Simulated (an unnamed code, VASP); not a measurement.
One calculation of AlBiH2, two programs

Contents of INCAR:

```
SYSTEM = AlBiH2
  PREC = Accurate
  ENCUT = 520
  EDIFF = 1E-6
  ISMEAR = 0
  SIGMA = 0.1
  LREAL = .FALSE.
  LASPH = .TRUE.
  NELM = 80
  ALGO = Fast
  ISIF = 2
  LWAVE = .FALSE.
  LCHARG = .TRUE.
  LDIPOL = .TRUE.
  IDIPOL = 3
  DIPOL = 0.5 0.5 0.498
  GGA = PE
  IVDW = 12
  LELF = .TRUE.
  LVHAR = .TRUE.
  LVACPOTAV = .TRUE.
  NBANDS = 18
```

File KPOINTS:

```
regular mesh
0
G
  6 6 1
  0 0 0
```

The input POSCAR:

```
AlBiH2
1.0
    4.3927700000      0.0000000000      0.0000000000
   -2.1963850000      3.8042504130      0.0000000000
    0.0000000000      0.0000000000     32.0000000000
Al Bi H
1 1 2
Direct
    0.3333333333      0.6666666667      0.5140104167
    0.6666666667      0.3333333333      0.4859895833
    0.3333333333      0.6666666667      0.5615104167
    0.6666666667      0.3333333333      0.4300520833
```

Input for the unnamed code:

```yaml
crystal:
  lattice:
    - [4.39277, 0.0, 0.0]
    - [-2.196385, 3.804250413, 0.0]
    - [0.0, 0.0, 32.0]
  atoms:
    - { symbol: Al, position: [0.3333333333, 0.6666666667, 0.5140104167] }
    - { symbol: Bi, position: [0.6666666667, 0.3333333333, 0.4859895833] }
    - { symbol: H, position: [0.3333333333, 0.6666666667, 0.5615104167] }
    - { symbol: H, position: [0.6666666667, 0.3333333333, 0.4300520833] }
  periodic: [true, true, false]
basis:
  ecutwfc: 420
kpoints:
  mp_grid: { grid: [6, 6, 1] }
hamiltonian:
  xc: pbe
  dispersion: d3bj
scf:
  occupations: { method: gaussian, width: 0.1 }
output:
  forces: true
  stress: true
  eigenvalues: true
```

The cell was built by a generator and needn't be a form met in nature.

Alike in both runs: task single point; functional PBE; dispersion D3(BJ); k mesh 6 × 6 × 1; occupations gaussian, width 0.1 eV; no spin polarisation.

|  | VASP | unnamed code |
| --- | --- | --- |
| version | VASP 6.6.1 | unnamed code |
| potentials or method | VASP PAW PBE potentials, release 64 (Al, Bi_d, H) | scalar-relativistic, plane waves, PAW |
| plane-wave cutoff (eV) | 520 | 420 |
| valence electrons in the cell | 20 | 20 |

|  | VASP | unnamed code | unnamed code less VASP |
| --- | --- | --- | --- |
| gap on the k mesh at the Fermi level (eV) | 1.51 | 1.52 | +0.004 |
| least direct gap on the mesh (eV) | 1.51 | 1.52 | +0.004 |
| rms of the force components (eV/Å) | 0.427 | 0.425 | -0.0020 |

Atom by atom the forces differ by 0.004 eV/Å (rms over components).

Caveats: spin-orbit coupling is left out, which as a rule narrows the gap of such compounds by several tenths of an eV.

Run times:

|  | unnamed code | VASP |
| --- | --- | --- |
| wall time | 2.5 s | not given |
| run on | 1 thread | 1 core |
| processor | AMD EPYC 9R45 (Zen 5) | Intel Xeon Platinum 8488C (Sapphire Rapids) |
| launch command | `dft run input.yaml --threads 1 --pin off --max-ram 3072MiB --backend cpu --events-out ev --progress --plain --runs-dir out` | `mpirun -np 1 vasp_std > vasp.out` |

Each run was timed once on a host shared with other jobs, which can slow it. A time includes anything else that the run computed. The unnamed code was a development build.
